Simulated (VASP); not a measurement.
# SrMg2ZnSb2 (a cell with a defect) in VASP: a series of runs

The runs below take SrMg2ZnSb2 (a cell with a defect) through single point, with PBE.

Everything below comes from runs of VASP 6.6.1. Logs are shortened: lines on timing, memory, paths and dates and some standing lists are left out, and cuts for length are marked.

## Step 1: Starting point

The cell holds a defect, 6 atoms: a = 5.041 Å, b = 5.004 Å, c = 8.380 Å, α = 90.21°, β = 89.89°, γ = 120.35°.

The cell was built by a generator and needn't be a form met in nature.

## Step 2: Single point, PBE, collinear spin, zero start

Contents of INCAR:

```
SYSTEM = SrMg2ZnSb2
ALGO     = Normal         ! electronic algorithm
EDIFF    = 1E-7           ! SCF threshold, eV
ENCUT    = 520            ! plane-wave cutoff, eV
GGA      = PE             ! functional
ISIF     = 2              ! what is computed and relaxed
ISMEAR   = 0              ! smearing method
ISPIN    = 2              ! spin polarisation
LASPH    = .TRUE.         ! aspherical terms in the spheres
LCHARG   = .TRUE.         ! write CHGCAR
LELF     = .TRUE.         ! ELF
LORBIT   = 11             ! projections on sites
LREAL    = .FALSE.        ! projectors in reciprocal space
LVHAR    = .TRUE.       
LWAVE    = .FALSE.        ! write WAVECAR
MAGMOM   = 0 0 0 0 0 0    ! initial moments
NBANDS   = 31             ! bands
NELM     = 150            ! most SCF steps
PREC     = Accurate       ! precision mode
SIGMA    = 0.0213         ! smearing width, eV
```

Contents of KPOINTS:

```
Automatic mesh
0
Gamma
  4 4 2
  0.5 0 0.5
```

Contents of POSCAR:

```
SrMg2ZnSb2
1.0
    5.0406940000     -0.0049570000      0.0047040000
   -2.5246400000      4.3209140000     -0.0093780000
    0.0078370000     -0.0135150000      8.3797260000
Mg Sb Sr Zn
2 2 1 1
Direct
    0.3546840000      0.6767460000      0.6312760000
    0.6652110000      0.3446680000      0.3648980000
    0.3335730000      0.6643050000      0.2633900000
    0.6637890000      0.3238860000      0.7410260000
    0.9917680000      0.9992480000      0.9900860000
    0.8775190000      0.9292010000      0.4334210000
```

Potentials or basis: VASP PAW PBE potentials, release 64 (Mg, Sb, Sr_sv, Zn).

On the command line:

```sh
cat potpaw_PBE.64/Mg/POTCAR potpaw_PBE.64/Sb/POTCAR potpaw_PBE.64/Sr_sv/POTCAR potpaw_PBE.64/Zn/POTCAR > POTCAR
mpirun -np 1 vasp_std > vasp.out
```

OUTCAR:

```text
SYSTEM = SrMg2ZnSb2
   EDIFF = 1E-7
   ENCUT = 520
   GGA = PE
   ISIF = 2
   ISMEAR = 0
   ISPIN = 2
   LASPH = .TRUE.
   LORBIT = 11
   LREAL = .FALSE.
   NELM = 150
   PREC = Accurate

 ion  position               nearest neighbor table
   1  0.355  0.677  0.631-   6 2.82   4 2.94   4 3.03   3 3.08   4 3.14   2 3.58   2 3.66   5 4.09
                             5 4.20   5 4.23
   2  0.665  0.345  0.365-   6 2.62   6 2.84   3 2.97   3 3.03   3 3.06   4 3.15   1 3.58   1 3.66
                             5 4.23   5 4.29   5 4.29
   3  0.334  0.664  0.263-   6 2.76   2 2.97   2 3.03   2 3.06   1 3.08   5 3.67   5 3.67   5 3.74

   4  0.664  0.324  0.741-   1 2.94   1 3.03   1 3.14   2 3.15   5 3.53   5 3.58   5 3.59
   5  0.992  0.999  0.990-   4 3.53   4 3.58   4 3.59   3 3.67   3 3.67   3 3.74   6 3.75   1 4.09
                             1 4.20   2 4.23   1 4.23   2 4.29   2 4.29
   6  0.878  0.929  0.433-   2 2.62   3 2.76   1 2.82   2 2.84   5 3.75

  LATTYP: Found a triclinic cell.
 ALAT       =     5.0044173359
 B/A-ratio  =     2.4007670196
 C/A-ratio  =     1.0072498543
 COS(alpha) =     0.0001183815
 COS(beta)  =     0.5053326749
 COS(gamma) =     0.6184457204

  Lattice vectors:

 A1 = (   2.5246400000,  -4.3209140000,   0.0093780000)
 A2 = (   0.0007490000,  -8.6233560000,  -8.3656740000)
 A3 = (   5.0406940000,  -0.0049570000,   0.0047040000)

Analysis of symmetry for initial positions (statically):
=====================================================================
 Subroutine PRICEL returns:
 Original cell was already a primitive cell.

 Routine SETGRP: Setting up the symmetry group for a
 triclinic supercell.

 Subroutine GETGRP returns: Found  1 space group operations
 (whereof  1 operations were pure point group operations)
 out of a pool of  2 trial point group operations.

The static configuration has the point symmetry C_1 .

Analysis of symmetry for dynamics (positions and initial velocities):
=====================================================================
 Subroutine PRICEL returns:
 Original cell was already a primitive cell.

 Routine SETGRP: Setting up the symmetry group for a
 triclinic supercell.

 Subroutine GETGRP returns: Found  1 space group operations
 (whereof  1 operations were pure point group operations)
 out of a pool of  2 trial point group operations.

The dynamic configuration has the point symmetry C_1 .

Analysis of structural, dynamic, and magnetic symmetry:
=====================================================================
 Subroutine PRICEL returns:
 Original cell was already a primitive cell.

 Routine SETGRP: Setting up the symmetry group for a
 triclinic supercell.

 Subroutine GETGRP returns: Found  1 space group operations
 (whereof  1 operations were pure point group operations)
 out of a pool of  2 trial point group operations.

The overall configuration has the point symmetry C_1 .

 Subroutine INISYM returns: Found  1 space group operations
 (whereof  1 operations are pure point group operations),
 and found     1 'primitive' translations

----------------------------------------------------------------------------------------

                                     Primitive cell

  volume of cell :     182.4083

  direct lattice vectors                    reciprocal lattice vectors
     5.040694000 -0.004957000  0.004704000     0.198499434  0.115980004  0.000001412
    -2.524640000  4.320914000 -0.009378000     0.000227373  0.231566177  0.000373262
     0.007837000 -0.013515000  8.379726000    -0.000111174  0.000194047  0.119336061

  length of vectors
     5.040698632  5.004417336  8.379740563     0.229898644  0.231566589  0.119336271

  position of ions in fractional coordinates (direct lattice)
     0.354684000  0.676746000  0.631276000
     0.665211000  0.344668000  0.364898000
     0.333573000  0.664305000  0.263390000
     0.663789000  0.323886000  0.741026000
     0.991768000  0.999248000  0.990086000
     0.877519000  0.929201000  0.433421000

  ion indices of the primitive-cell ions
   primitive index   ion index
                 1           1
[... 49 lines left out ...]
 -0.125000 -0.250000  0.250000      2.000000
   k-points           NKPTS =     16   k-points in BZ     NKDIM =     16   number of bands    NBANDS=     31
   number of dos      NEDOS =    301   number of ions     NIONS =      6
   total plane-waves  NPLWV = 102400
   dimension x,y,z NGX =    40 NGY =   40 NGZ =   64
   dimension x,y,z NGXF=    80 NGYF=   80 NGZF=  128
   ions per type =               2   2   1   1
   NGX,Y,Z   is equivalent  to a cutoff of  13.19, 13.29, 12.70 a.u.
   NGXF,Y,Z  is equivalent  to a cutoff of  26.38, 26.58, 25.39 a.u.
 SYSTEM =  SrMg2ZnSb2
   PREC   = accura    normal or accurate (medium, high low for compatibility)
   ISTART =      0    job   : 0-new  1-cont  2-samecut
   ICHARG =      2    charge: 1-file 2-atom 10-const
   ISPIN  =      2    spin polarized calculation?
   LNONCOLLINEAR =      F non collinear calculations
   LSORBIT =      F    spin-orbit coupling
   LASPH  =      T    aspherical Exc in radial PAW
   ENCUT  =  520.0 eV  38.22 Ry    6.18 a.u.   9.37  9.30 15.58*2*pi/ulx,y,z
   NELM   =    150;   NELMIN=  2; NELMDL= -5     # of ELM steps
   EDIFF  = 0.1E-06   stopping-criterion for ELM
   LREAL  =      F    real-space projection
   EDIFFG = 0.1E-05   stopping-criterion for IOM
   NSW    =      0    number of steps for IOM
   IBRION =     -1    ionic relax: 0-MD 1-quasi-New 2-CG
   NFREE  =      0    steps in history (QN), initial steepest desc. (CG)
   ISIF   =      2    stress and relaxation
   ISYM   =      2    0-nonsym 1-usesym 2-fastsym
   POTIM  = 0.5000    time-step for ionic-motion
   TEBEG  =    0.0;   TEEND  =   0.0 temperature during run
   PSTRESS=    0.0 pullay stress
   NELECT =      36.0000    total number of electrons
   NUPDOWN=      -1.0000    fix difference up-down
   EMIN   =  10.00;   EMAX   =-10.00  energy-range for DOS
   EFERMI =   0.00;   METHOD = LEGACY
   ISMEAR =     0;   SIGMA  =   0.02  broadening in eV -4-tet -1-fermi 0-gaus
   EFERMI_NEDOS =   21; number of points for ismear=-14 and -15
   IALGO  =     38    algorithm
   IMIX   =      4    mixing-type and parameters
     AMIX     =   0.40;   BMIX     =  1.00
     AMIX_MAG =   1.60;   BMIX_MAG =  1.00
  volume/ion in A,a.u.               =      30.40       205.16
  Fermi-wavevector in a.u.,A,eV,Ry     =   0.953149  1.801190 12.360797  0.908493
  Thomas-Fermi vector in A             =   2.081777
   LORBIT       =     11    0 simple, 1 ext, 2 COOP (PROOUT), +10 PAW based schemes
   GGA     = PE    functional components
   LHFCALC =     F    Hartree Fock is set to
   AEXX    =    0.0000 exact exchange contribution
   IVDW    =     0    specifies the selected vdW correction
   LEPSILON=     F    determine dielectric tensor
   LRPA    =     F    only Hartree local field effects (RPA)
 spin polarized calculation
 Gauss-broadening in eV      SIGMA  =   0.02
  energy-cutoff  :      520.00
  volume of cell :      182.41
 maximum number of plane-waves:      4922
 NGX is ok and might be reduce to    40
   NGX = 19   NGY = 19   NGZ = 31

 number of electron      36.0000006 magnetization       0.0000000

 number of electron      36.0000006 magnetization      -0.0000000

 Free energy of the ion-electron system (eV)
  ---------------------------------------------------
  ext. energy  EPLUGINS =         0.00000000
  ---------------------------------------------------
  free energy    TOTEN  =       -16.26725001 eV

  energy without entropy =      -16.26725001  energy(sigma->0) =      -16.26725001

 E-fermi :   3.6901     XC(G=0):  -8.5773

 val. band max:        3.4902046845   @ k =  -0.1250   0.0000   0.2500
 cond. band min:       3.9427859487   @ k =   0.1250   0.0000   0.2500
 fundamental gap:      0.4525812642
 Fermi energy:         3.6901162631

 spin component 1

 k-point     1 :       0.1250    0.0000    0.2500
  band No.  band energies     occupation
      1     -33.0821      1.00000
      2     -15.0540      1.00000
      3     -15.0440      1.00000
      4     -15.0335      1.00000
      5      -6.3001      1.00000
      6      -5.5570      1.00000
[... 517 lines left out ...]
     29       7.8270      0.00000
     30       8.7723      0.00000
 Fermi energy:         3.6901162631

 spin component 2

 k-point     1 :       0.1250    0.0000    0.2500
  band No.  band energies     occupation
      1     -33.0821      1.00000
      2     -15.0540      1.00000
      3     -15.0440      1.00000
      4     -15.0335      1.00000
      5      -6.3001      1.00000
      6      -5.5570      1.00000
[... 517 lines left out ...]
     29       7.8270      0.00000
     30       8.7723      0.00000
 [bands above 30 left out]

------------------------ aborting loop because EDIFF is reached ----------------------------------------

  FORCE on cell =-STRESS in cart. coord.  units (eV):
  Direction    XX          YY          ZZ          XY          YZ          ZX
  --------------------------------------------------------------------------------------
  -------------------------------------------------------------------------------------
  Total       -1.4436720     -1.3247190     -4.3065269      0.2294062      0.4705518      0.4885880
  in kB      -12.6804444    -11.6356245    -37.8262334      2.0149815      4.1330760      4.2914958
  external PRESSURE =     -20.7141008 kB  Pullay stress =       0.0000000 kB

 VOLUME and BASIS-vectors are now :
 -----------------------------------------------------------------------------
  energy-cutoff  :      520.00
  volume of cell :      182.41
      direct lattice vectors                 reciprocal lattice vectors
     5.040694000 -0.004957000  0.004704000     0.198499434  0.115980004  0.000001412
    -2.524640000  4.320914000 -0.009378000     0.000227373  0.231566177  0.000373262
     0.007837000 -0.013515000  8.379726000    -0.000111174  0.000194047  0.119336061

 POSITION                                       TOTAL-FORCE (eV/Angst)
 -----------------------------------------------------------------------------------
      0.08426      2.91387      5.28524        -0.382582     -0.314136      0.028803
      2.48582      1.48105      3.05764        -0.020708     -0.526136      0.056001
      0.00637      2.86519      2.20248        -0.627715     -0.246292     -0.362024
      2.53407      1.38618      6.20968         0.027252      0.142137     -0.171179
      2.48422      4.29937      8.29194         0.068831     -0.004942      0.020875
      2.08080      4.00479      3.62736         0.934923      0.949369      0.427523
 -----------------------------------------------------------------------------------
    total drift:                               -0.000021     -0.000308      0.000362

  FREE ENERGIE OF THE ION-ELECTRON SYSTEM (eV)
  ---------------------------------------------------
  free  energy   TOTEN  =       -16.2672500125 eV

  energy  without entropy=      -16.2672500125  energy(sigma->0) =      -16.26725001

 total charge

# of ion       s       p       d       tot
------------------------------------------
    1        0.173   0.105   0.018   0.295
    2        0.177   0.117   0.021   0.316
    3        1.150   1.302   0.018   2.470
    4        1.130   1.313   0.008   2.451
    5        2.009   5.746   0.150   7.905
    6        0.781   0.253   9.714  10.748
--------------------------------------------------
tot          5.420   8.836   9.929  24.185

 magnetization (x)

# of ion       s       p       d       tot
------------------------------------------
    1       -0.000  -0.000  -0.000  -0.000
    2       -0.000   0.000   0.000  -0.000
    3        0.000   0.000  -0.000   0.000
    4       -0.000  -0.000   0.000  -0.000
    5       -0.000  -0.000  -0.000  -0.000
    6       -0.000   0.000  -0.000  -0.000
--------------------------------------------------
tot         -0.000  -0.000  -0.000  -0.000
```

Wall time 3.8 min (1 thread of Intel Xeon Platinum 8259CL at 2.50GHz (Skylake/Cascade Lake), shared host); peak memory 0.48 GiB.

What came out:

| Item | Value |
| --- | --- |
| Free energy | -16.2673 eV |
| Pressure | -2.1 GPa |
| Largest force | 1.399 eV/Å |
| Band gap on the k mesh | 0.45 eV, indirect (least direct gap 0.51 eV) |
| Net moment | 0.00 μB per cell |
| Valence electrons inside the program's atomic spheres | Mg 0.29, 0.32; Sb 2.47, 2.45; Sr 7.91; Zn 10.75 |

Forces on the atoms (eV/Å):
```
Mg  -0.383 -0.314  0.029
Mg  -0.021 -0.526  0.056
Sb  -0.628 -0.246 -0.362
Sb   0.027  0.142 -0.171
Sr   0.069 -0.005  0.021
Zn   0.935  0.949  0.428
```

Caveat: spin-orbit coupling is left out, which moves the levels of the heavy elements. Expect the measured gap to be larger: semilocal functionals such as PBE lack the derivative discontinuity.

## Step 3: Single point, PBE, collinear spin, zero start

Contents of INCAR:

```
PREC = Accurate
ENCUT = 520
EDIFF = 1E-6
ISMEAR = 1
SIGMA = 0.1
LREAL = F
LASPH = T
NELM = 150
ALGO = Fast
ISIF = 2
LWAVE = F
LCHARG = F
ISPIN = 2
MAGMOM = 0 0 0 0 0 0
LORBIT = 11
GGA = PE
NBANDS = 31
```

KPOINTS is that of step 2.

POSCAR is that of step 2.

Potentials or basis: VASP PAW PBE potentials, release 64 (Mg, Sb, Sr_sv, Zn).

On the command line:

```sh
cat potpaw_PBE.64/Mg/POTCAR potpaw_PBE.64/Sb/POTCAR potpaw_PBE.64/Sr_sv/POTCAR potpaw_PBE.64/Zn/POTCAR > POTCAR
mpirun -np 1 vasp_std > vasp.out
```

Wall time 5.1 min (1 thread of Intel Xeon Platinum 8259CL at 2.50GHz (Skylake/Cascade Lake), shared host); peak memory 0.48 GiB.

Results (log left out):

| Item | Value |
| --- | --- |
| Free energy | -16.2667 eV |
| Pressure | -2.1 GPa |
| Largest force | 1.399 eV/Å |
| Band gap on the k mesh | 0.45 eV, indirect (least direct gap 0.51 eV) |
| Net moment | 0.00 μB per cell |
| Valence electrons inside the program's atomic spheres | Mg 0.29, 0.32; Sb 2.47, 2.45; Sr 7.91; Zn 10.75 |

Forces on the atoms (eV/Å):
```
Mg  -0.382 -0.314  0.030
Mg  -0.021 -0.527  0.056
Sb  -0.627 -0.246 -0.366
Sb   0.026  0.142 -0.169
Sr   0.069 -0.004  0.019
Zn   0.934  0.949  0.430
```

Stress tensor (GPa, compression positive):
```
-1.27  0.21  0.43
 0.21 -1.17  0.41
 0.43  0.41 -3.78
```

Levels at points of the mesh, in eV from the valence-band top:
Spin up:
| k point | band 16 | band 17 | band 18 | band 19 | band 20 | band 21 |
| --- | --- | --- | --- | --- | --- | --- |
| (0.12, 0.00, 0.25) | -1.27 | -1.23 | -0.07 | 0.45 | 1.22 | 1.40 |
Spin down:
```tsv
k point	band 16	band 17	band 18	band 19	band 20	band 21
(0.12, 0.00, 0.25)	-1.27	-1.23	-0.07	0.45	1.22	1.40
```

Caveat: spin-orbit coupling is left out, which moves the levels of the heavy elements. Expect the measured gap to be larger: semilocal functionals such as PBE lack the derivative discontinuity.
